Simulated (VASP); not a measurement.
# CeO2 (Cerianite): cell size and functional, part 2 of 3

Aim: relax CeO2 (Cerianite) at several levels of theory and compare the cells. The starting structure is a measured crystal structure from the Crystallography Open Database. The first relaxation on each setting starts from this cell expanded by 3 % in volume.

VASP 6.6.1.

Results so far: PBEsol 13.11 Å³ an atom.

## (3) Relaxation with LDA

Level of this step: LDA, spin-polarised from an antiferromagnetic start; plane waves and PAW (Ce, O) (VASP).

LDA, the lowest rung, knows the local density alone. This run starts from the cell of an earlier relaxation, which isn't shown; the restart sets up the plane waves anew.

File INCAR:

```
SYSTEM = CeO2
PREC = Accurate
ENCUT = 520
EDIFF = 1E-06
NELM = 150
ISMEAR = 0
SIGMA = 0.03
LREAL = .FALSE.
ALGO = Normal
GGA = CA
NBANDS = 33
ISPIN = 2
MAGMOM = 1 -1 0 0 0 0
LASPH = .TRUE.
LMAXMIX = 6
AMIX = 0.2
BMIX = 1E-04
AMIX_MAG = 0.8
BMIX_MAG = 1E-04
LORBIT = 11
LWAVE = .FALSE.
LCHARG = .FALSE.
KPAR = 8
IBRION = 2
NSW = 50
ISIF = 3
EDIFFG = -0.006
```

File POSCAR:

```
CeO2
1.0
    0.0000000000      2.6811032477      2.6811032477
    2.6811032477      0.0000000000      2.6811032477
    5.3622095040      5.3622095040     -0.0000030086
Ce O
2 4
Direct
    0.0000000000      0.0000000000      0.0000000000
    0.0000000000      0.0000000000      0.5000000000
    0.7499999884      0.7499999884      0.3750000174
    0.7499999884      0.7499999884      0.8750000174
    0.2500000116      0.2500000116      0.1249999826
    0.2500000116      0.2500000116      0.6249999826
```

File KPOINTS:

```
Automatic mesh
0
Gamma
8 8 8
0 0 0
```

The projector-augmented-wave data sets are Ce and O (LDA family, release 64).

On the command line:

```console
$ mpirun -np 8 vasp_std
```

What it wrote:

```text
[banner, memory and clock lines left out]
running    8 mpi-ranks, on    1 nodes
[...]
[... a notice as in an earlier step ...]

 LDA part: xc-table for (Slater(with rela. corr.)+CA(PZ))
 , standard interpolation
 POSCAR, INCAR and KPOINTS ok, starting setup
[...]
entering main loop
       N       E                     dE             d eps       ncg     rms          rms(c)
DAV:   1     0.540622999934E+03    0.54062E+03   -0.21437E+04  8588   0.183E+03
DAV:   2     0.901322503830E+02   -0.45049E+03   -0.38773E+03  9361   0.360E+02
DAV:   3    -0.561584110141E+02   -0.14629E+03   -0.14092E+03 10998   0.178E+02
DAV:   4    -0.675758014865E+02   -0.11417E+02   -0.11328E+02 13490   0.524E+01
[...]
DAV:  33    -0.577079199371E+02    0.76586E-04   -0.52252E-04 14861   0.141E-01    0.719E-01
DAV:  34    -0.577079208415E+02   -0.90440E-06   -0.27271E-05 12511   0.298E-02    0.439E-01
DAV:  35    -0.577079208513E+02   -0.98407E-08   -0.15084E-06  8190   0.686E-03
   1 F= -.57707921E+02 E0= -.57707921E+02  d E =-.577079E+02  mag=    -0.0000
[...]
reached required accuracy - stopping structural energy minimisation
```

It took 1.8 min on 8 MPI ranks of Intel Xeon Platinum 8375C at 2.90GHz (Ice Lake), shared host; peak memory 3.2 GiB.

OUTCAR, selected parts (step 3):

```text
  Total        0.0037612      0.0037612      0.0037612     -0.0001292      0.0001292      0.0001292
  in kB        0.0781696      0.0781696      0.0781696     -0.0026841      0.0026841      0.0026841
  external PRESSURE =       0.0781696 kB  Pullay stress =       0.0000000 kB

 POSITION                                       TOTAL-FORCE (eV/Angst)
 -----------------------------------------------------------------------------------
      0.00000      0.00000      0.00000         0.000000      0.000000      0.000000
      2.68110      2.68110     -0.00000        -0.000000      0.000000      0.000000
      4.02166      4.02166      4.02165        -0.000000     -0.000000      0.000000
      6.70276      6.70276      4.02165        -0.000000     -0.000000      0.000000
      1.34055      1.34055      1.34055         0.000000      0.000000     -0.000000
      4.02166      4.02166      1.34055         0.000000      0.000000     -0.000000
 -----------------------------------------------------------------------------------
    total drift:                                0.000000      0.000000      0.000000

  FREE ENERGIE OF THE ION-ELECTRON SYSTEM (eV)
  ---------------------------------------------------
  free  energy   TOTEN  =       -57.7079208513 eV

  energy  without entropy=      -57.7079208513  energy(sigma->0) =      -57.70792085

 magnetization (x)
# of ion       s       p       d       f       tot
--------------------------------------------------
    1       -0.000   0.000  -0.000  -0.000  -0.000
    2        0.000  -0.000   0.000   0.000   0.000
    3       -0.000  -0.000   0.000   0.000  -0.000
    4        0.000   0.000   0.000   0.000   0.000
    5        0.000   0.000   0.000   0.000   0.000
    6       -0.000  -0.000   0.000   0.000  -0.000
--------------------------------------------------
tot          0.000   0.000   0.000   0.000   0.000

[... 2 parts as in an earlier step ...]

[... 2 further parts left out ...]
[key lines of the parts left out:]
E-fermi :   5.4000
```

With LDA the relaxed cell holds 12.848 Å³ an atom, -2.68 % against the measured cell, with a = 5.362 Å. That is -1.96 % from PBEsol. Pressures at 0.985 and 1.015 times this volume, from two more relaxations that aren't shown, give a bulk modulus of 207.3 GPa.

## (4) Relaxation with PBE

PBE, the usual starting point, adds the gradient of the density.

Changes to INCAR since step 3:

```diff
@@ -9,3 +9,3 @@
 ALGO = Normal
-GGA = CA
+GGA = PE
 NBANDS = 33
```

File POSCAR:

```
CeO2
1.0
    0.0000000000      2.7322888709      2.7322888709
    2.7322888709      0.0000000000      2.7322888709
    5.4645777418      5.4645777418      0.0000000000
Ce O
2 4
Direct
    0.0000000000      0.0000000000      0.0000000000
    0.0000000000      0.0000000000      0.5000000000
    0.7500000000      0.7500000000      0.3750000000
    0.7500000000      0.7500000000      0.8750000000
    0.2500000000      0.2500000000      0.1250000000
    0.2500000000      0.2500000000      0.6250000000
```

KPOINTS is that of step 3.

Potentials, in the order of the species: Ce and O (PBE family, release 64).

On the command line:

```console
$ mpirun -np 8 vasp_std
```

What it wrote:

```text
[banner, memory and clock lines left out]
running    8 mpi-ranks, on    1 nodes
[...]
[... a notice as in an earlier step ...]

 LDA part: xc-table for (Slater+PW92), standard interpolation
 POSCAR, INCAR and KPOINTS ok, starting setup
[...]
entering main loop
       N       E                     dE             d eps       ncg     rms          rms(c)
DAV:   1     0.566227653900E+03    0.56623E+03   -0.21136E+04  8588   0.192E+03
DAV:   2     0.104459028348E+03   -0.46177E+03   -0.40176E+03  9534   0.367E+02
DAV:   3    -0.477231045025E+02   -0.15218E+03   -0.14639E+03 11116   0.189E+02
DAV:   4    -0.625631927408E+02   -0.14840E+02   -0.14712E+02 14099   0.595E+01
[...]
DAV:  22    -0.524602188216E+02    0.22378E-04   -0.84343E-05 11858   0.652E-02    0.367E-02
DAV:  23    -0.524602175502E+02    0.12713E-05   -0.36782E-06 10447   0.133E-02    0.258E-02
DAV:  24    -0.524602167354E+02    0.81486E-06   -0.22129E-06  8245   0.104E-02
   1 F= -.52460217E+02 E0= -.52460217E+02  d E =-.524602E+02  mag=     0.0000
[...]
DAV:   8    -0.524601295970E+02    0.61677E-07   -0.19318E-06  7903   0.803E-03
   2 F= -.52460130E+02 E0= -.52460130E+02  d E =0.871384E-04  mag=    -0.0000
 trial-energy change:    0.000087  1 .order    0.000066   -0.000161    0.000294
 step:   0.2968(harm=  0.3541)  dis= 0.00000  next Energy=   -52.460240 (dE=-0.233E-04)
[...]
N       E                     dE             d eps       ncg     rms          rms(c)
DAV:   1    -0.524609517064E+02   -0.82205E-03   -0.18378E-02  8960   0.992E-01    0.433E-01
DAV:   2    -0.524605230187E+02    0.42869E-03   -0.29402E-03 13064   0.438E-01    0.174E-01
DAV:   3    -0.524603273864E+02    0.19563E-03   -0.13087E-03 11491   0.197E-01    0.156E-01
DAV:   4    -0.524602285075E+02    0.98879E-04   -0.67464E-04 10847   0.190E-01    0.143E-02
DAV:   5    -0.524602284523E+02    0.55227E-07   -0.44066E-05 13898   0.329E-02    0.122E-02
DAV:   6    -0.524602295002E+02   -0.10480E-05   -0.15191E-05 14345   0.165E-02    0.104E-02
DAV:   7    -0.524602283656E+02    0.11346E-05   -0.13067E-05 14772   0.190E-02    0.310E-03
DAV:   8    -0.524602283401E+02    0.25493E-07   -0.91016E-07  5913   0.600E-03
   3 F= -.52460228E+02 E0= -.52460228E+02  d E =-.116047E-04  mag=    -0.0000
[...]
reached required accuracy - stopping structural energy minimisation
```

Run time: 3 min. Hardware: 8 MPI ranks; peak memory 3.7 GiB; 24 min of CPU time.

Parts of OUTCAR (step 4):

```text
  Total       -0.0017431     -0.0017431     -0.0017431     -0.0000521      0.0000521      0.0000521
  in kB       -0.0342494     -0.0342494     -0.0342494     -0.0010237      0.0010237      0.0010237
  external PRESSURE =      -0.0342494 kB  Pullay stress =       0.0000000 kB

 POSITION                                       TOTAL-FORCE (eV/Angst)
 -----------------------------------------------------------------------------------
      0.00000      0.00000      0.00000        -0.000000     -0.000000      0.000000
      2.73176      2.73176     -0.00000        -0.000000     -0.000000      0.000000
      4.09763      4.09763      4.09763         0.000006      0.000006     -0.000006
      6.82939      6.82939      4.09763         0.000006      0.000006     -0.000006
      1.36588      1.36588      1.36588        -0.000006     -0.000006      0.000006
      4.09763      4.09763      1.36588        -0.000006     -0.000006      0.000006
 -----------------------------------------------------------------------------------
    total drift:                               -0.000000      0.000000     -0.000000

  FREE ENERGIE OF THE ION-ELECTRON SYSTEM (eV)
  ---------------------------------------------------
  free  energy   TOTEN  =       -52.4602283401 eV

  energy  without entropy=      -52.4602283401  energy(sigma->0) =      -52.46022834

 magnetization (x)
# of ion       s       p       d       f       tot
--------------------------------------------------
    1        0.000   0.000  -0.000  -0.000   0.000
    2       -0.000  -0.000   0.000   0.000  -0.000
    3        0.000  -0.000   0.000   0.000  -0.000
    4       -0.000   0.000   0.000   0.000   0.000
    5       -0.000   0.000   0.000   0.000   0.000
    6        0.000  -0.000   0.000   0.000  -0.000
--------------------------------------------------
tot          0.000   0.000   0.000   0.000   0.000

[... 2 parts as in an earlier step ...]

[... 2 further parts left out ...]
[key lines of the parts left out:]
E-fermi :   5.2230
```

With PBE the relaxed cell holds 13.590 Å³ an atom, +2.94 % against the measured cell, with a = 5.464 Å. That is +3.70 % from PBEsol. Pressures at 0.985 and 1.015 times this volume, from two more relaxations that aren't shown, give a bulk modulus of 174.4 GPa.

## (5) Relaxation with PBEsol + D3(BJ)

D3 with Becke-Johnson damping keeps a finite attraction at short range. This run starts from the cell of an earlier relaxation, which isn't shown; the restart sets up the plane waves anew.

Changes to INCAR since step 4:

```diff
@@ -9,3 +9,4 @@
 ALGO = Normal
-GGA = PE
+GGA = PS
+IVDW = 12
 NBANDS = 33
```

File POSCAR:

```
CeO2
1.0
    0.0000000000      2.6841928087      2.6841928087
    2.6841928087      0.0000000000      2.6841928087
    5.3683842728      5.3683842728      0.0000013447
Ce O
2 4
Direct
    0.0000000000      0.0000000000      0.0000000000
    0.0000000000      0.0000000000      0.5000000000
    0.7499999883      0.7499999883      0.3750000176
    0.7499999883      0.7499999883      0.8750000176
    0.2500000117      0.2500000117      0.1249999824
    0.2500000117      0.2500000117      0.6249999824
```

KPOINTS is that of step 4.

On the command line:

```console
$ mpirun -np 8 vasp_std
```

What it wrote:

```text
[banner, memory and clock lines left out]
running    8 mpi-ranks, on    1 nodes
[...]
[... a notice as in an earlier step ...]

 [... a notice as in an earlier step ...]

 LDA part: xc-table for (Slater+PW92), standard interpolation
 POSCAR, INCAR and KPOINTS ok, starting setup
[...]
entering main loop
       N       E                     dE             d eps       ncg     rms          rms(c)
DAV:   1     0.559418629693E+03    0.55942E+03   -0.21187E+04  8660   0.194E+03
DAV:   2     0.100554865709E+03   -0.45886E+03   -0.39797E+03  9416   0.370E+02
DAV:   3    -0.492161326362E+02   -0.14977E+03   -0.14390E+03 11221   0.188E+02
DAV:   4    -0.642509815253E+02   -0.15035E+02   -0.14847E+02 14400   0.594E+01
[...]
DAV:  20    -0.550737809162E+02   -0.79804E-05   -0.52194E-05 16249   0.380E-02    0.246E-02
DAV:  21    -0.550737822056E+02   -0.12894E-05   -0.85887E-06 12319   0.201E-02    0.116E-02
DAV:  22    -0.550737813010E+02    0.90462E-06   -0.96314E-06  9885   0.228E-02
   1 F= -.56627974E+02 E0= -.56627974E+02  d E =-.566280E+02  mag=     0.0000
[...]
reached required accuracy - stopping structural energy minimisation
```

Wall time 76 s (8 MPI ranks); peak memory 3.6 GiB; 9.9 min of CPU time.

From OUTCAR (step 5):

```text
 Edisp (eV)   -1.55419

  Total      -0.03195    -0.03195    -0.03195    -0.00012     0.00012     0.00012
  in kB      -0.66164    -0.66164    -0.66164    -0.00238     0.00238     0.00238
  external pressure =       -0.66 kB  Pullay stress =        0.00 kB

 POSITION                                       TOTAL-FORCE (eV/Angst)
 -----------------------------------------------------------------------------------
      0.00000      0.00000      0.00000        -0.000000     -0.000000     -0.000000
      2.68419      2.68419      0.00000        -0.000000     -0.000000     -0.000000
      4.02629      4.02629      4.02629        -0.000003     -0.000003      0.000003
      6.71048      6.71048      4.02629        -0.000003     -0.000003      0.000003
      1.34210      1.34210      1.34210         0.000003      0.000003     -0.000003
      4.02629      4.02629      1.34210         0.000003      0.000003     -0.000003
 -----------------------------------------------------------------------------------
    total drift:                                0.000000      0.000000     -0.000000

  FREE ENERGIE OF THE ION-ELECTRON SYSTEM (eV)
  ---------------------------------------------------
  free  energy   TOTEN  =       -56.6279737471 eV

  energy  without entropy=      -56.6279737471  energy(sigma->0) =      -56.62797375

 magnetization (x)
# of ion       s       p       d       f       tot
--------------------------------------------------
    1        0.000   0.000  -0.000   0.000   0.000
    2       -0.000  -0.000   0.000  -0.000  -0.000
    3        0.000  -0.000   0.000   0.000  -0.000
    4       -0.000   0.000   0.000   0.000   0.000
    5       -0.000   0.000   0.000   0.000   0.000
    6        0.000  -0.000   0.000   0.000  -0.000
--------------------------------------------------
tot          0.000   0.000   0.000   0.000   0.000

[... 2 parts as in an earlier step ...]

[... 2 further parts left out ...]
[key lines of the parts left out:]
E-fermi :   5.6482
```

With PBEsol + D3(BJ) the relaxed cell holds 12.893 Å³ an atom, -2.34 % against the measured cell, with a = 5.368 Å. That is -1.62 % from PBEsol. Pressures at 0.985 and 1.015 times this volume, from two more relaxations that aren't shown, give a bulk modulus of 203.7 GPa.

## (6) Relaxation with r2SCAN

r2SCAN adds the kinetic-energy density, costs more than a GGA and is run with LASPH. This run starts from the cell of an earlier relaxation, which isn't shown; the restart sets up the plane waves anew.

Changes to INCAR since step 5:

```diff
@@ -9,4 +9,4 @@
 ALGO = Normal
-GGA = PS
-IVDW = 12
+METAGGA = R2SCAN
+LASPH = .TRUE.
 NBANDS = 33
@@ -14,3 +14,2 @@
 MAGMOM = 1 -1 0 0 0 0
-LASPH = .TRUE.
 LMAXMIX = 6
```

File POSCAR:

```
CeO2
1.0
    0.0000000000      2.7176939098      2.7176939098
    2.7176939098      0.0000000000      2.7176939098
    5.4353871113      5.4353871113      0.0000007083
Ce O
2 4
Direct
    0.0000000000      0.0000000000      0.0000000000
    0.0000000000      0.0000000000      0.5000000000
    0.7500000441      0.7500000441      0.3749999339
    0.7500000441      0.7500000441      0.8749999339
    0.2499999559      0.2499999559      0.1250000661
    0.2499999559      0.2499999559      0.6250000661
```

KPOINTS is that of step 5.

On the command line:

```console
$ mpirun -np 8 vasp_std
```

What it wrote:

```text
[banner, memory and clock lines left out]
running    8 mpi-ranks, on    1 nodes
[...]
[... a notice as in an earlier step ...]

 [... a notice as in an earlier step ...]

 LDA part: xc-table for (None), standard interpolation
 POSCAR, INCAR and KPOINTS ok, starting setup
[...]
entering main loop
       N       E                     dE             d eps       ncg     rms          rms(c)
DAV:   1     0.522556049773E+03    0.52256E+03   -0.21580E+04  8652   0.196E+03
DAV:   2     0.394044495629E+02   -0.48315E+03   -0.42314E+03  9558   0.379E+02
DAV:   3    -0.119930869645E+03   -0.15934E+03   -0.15299E+03 11181   0.194E+02
DAV:   4    -0.134926576582E+03   -0.14996E+02   -0.14743E+02 14246   0.624E+01
[...]
DAV:  32    -0.108064543123E+03    0.19868E-05   -0.29233E-06  8867   0.133E-02    0.145E-02
DAV:  33    -0.108064541853E+03    0.12701E-05   -0.12906E-06  6110   0.988E-03    0.112E-02
DAV:  34    -0.108064541576E+03    0.27678E-06   -0.67804E-07  5536   0.682E-03
[...]
DAV:   5    -0.108064468308E+03    0.70421E-06   -0.19398E-05 13508   0.215E-02    0.107E-02
DAV:   6    -0.108064469172E+03   -0.86358E-06   -0.77956E-06 13424   0.126E-02
   2 F= -.10806447E+03 E0= -.10806447E+03  d E =0.724043E-04  mag=     0.0000
 trial-energy change:    0.000072  1 .order    0.000061   -0.000085    0.000207
 step:   0.2469(harm=  0.2910)  dis= 0.00000  next Energy=  -108.064552 (dE=-0.103E-04)
[...]
N       E                     dE             d eps       ncg     rms          rms(c)
DAV:   1    -0.108064882736E+03   -0.41443E-03   -0.10296E-02  9089   0.741E-01    0.284E-01
DAV:   2    -0.108064678589E+03    0.20415E-03   -0.86859E-04 12396   0.254E-01    0.137E-01
DAV:   3    -0.108064563186E+03    0.11540E-03   -0.34106E-04  9383   0.957E-02    0.732E-02
DAV:   4    -0.108064547124E+03    0.16062E-04   -0.13490E-04 11941   0.811E-02    0.119E-02
DAV:   5    -0.108064545918E+03    0.12064E-05   -0.10852E-05 12733   0.175E-02    0.593E-03
DAV:   6    -0.108064544726E+03    0.11911E-05   -0.18926E-06  7192   0.748E-03    0.384E-03
DAV:   7    -0.108064544076E+03    0.65071E-06   -0.53132E-06 10458   0.936E-03
   3 F= -.10806454E+03 E0= -.10806454E+03  d E =-.249973E-05  mag=     0.0000
[...]
reached required accuracy - stopping structural energy minimisation
```

Run time: 9.7 min. Hardware: 8 MPI ranks; peak memory 3.9 GiB.

From OUTCAR (step 6):

```text
  Total        0.0226766      0.0226766      0.0226766      0.0000192     -0.0000192     -0.0000192
  in kB        0.4526686      0.4526686      0.4526686      0.0003827     -0.0003827     -0.0003827
  external PRESSURE =       0.4526686 kB  Pullay stress =       0.0000000 kB

 POSITION                                       TOTAL-FORCE (eV/Angst)
 -----------------------------------------------------------------------------------
      0.00000      0.00000      0.00000         0.000000     -0.000000      0.000000
      2.71737      2.71737     -0.00000        -0.000000      0.000000      0.000000
      4.07606      4.07606      4.07606         0.000002      0.000002     -0.000002
      6.79343      6.79343      4.07606         0.000002      0.000002     -0.000002
      1.35869      1.35869      1.35869        -0.000002     -0.000002      0.000002
      4.07606      4.07606      1.35869        -0.000002     -0.000002      0.000002
 -----------------------------------------------------------------------------------
    total drift:                                0.000000      0.000000      0.000000

  FREE ENERGIE OF THE ION-ELECTRON SYSTEM (eV)
  ---------------------------------------------------
  free  energy   TOTEN  =      -108.0645440757 eV

  energy  without entropy=     -108.0645440757  energy(sigma->0) =     -108.06454408

 magnetization (x)
# of ion       s       p       d       f       tot
--------------------------------------------------
    1        0.000   0.000   0.000   0.000   0.000
    2       -0.000  -0.000  -0.000  -0.000  -0.000
    3       -0.000   0.000   0.000   0.000   0.000
    4        0.000  -0.000   0.000   0.000  -0.000
    5        0.000  -0.000   0.000   0.000  -0.000
    6       -0.000   0.000   0.000   0.000   0.000
--------------------------------------------------
tot          0.000   0.000   0.000   0.000   0.000

[... 2 parts as in an earlier step ...]

[... 2 further parts left out ...]
[key lines of the parts left out:]
E-fermi :   5.1216
```

With r2SCAN the relaxed cell holds 13.377 Å³ an atom, +1.32 % against the measured cell, with a = 5.435 Å. That is +2.07 % from PBEsol. Pressures at 0.985 and 1.015 times this volume, from two more relaxations that aren't shown, give a bulk modulus of 192.8 GPa.

(Continued in part 3 of 3.)

[Lines on the potential files, build, host, timing and source positions are cut from VASP's logs without a mark.]

[Logs are printed without paths, hosts, clocks, repeated set-up lines and the standing remarks that a program may print on its own settings, such as how far it seeks lower states.]

[Hosts, paths, dates, database ids (printed as entryN), source tags and the programs' standing remarks are cut or masked in the printed files.]
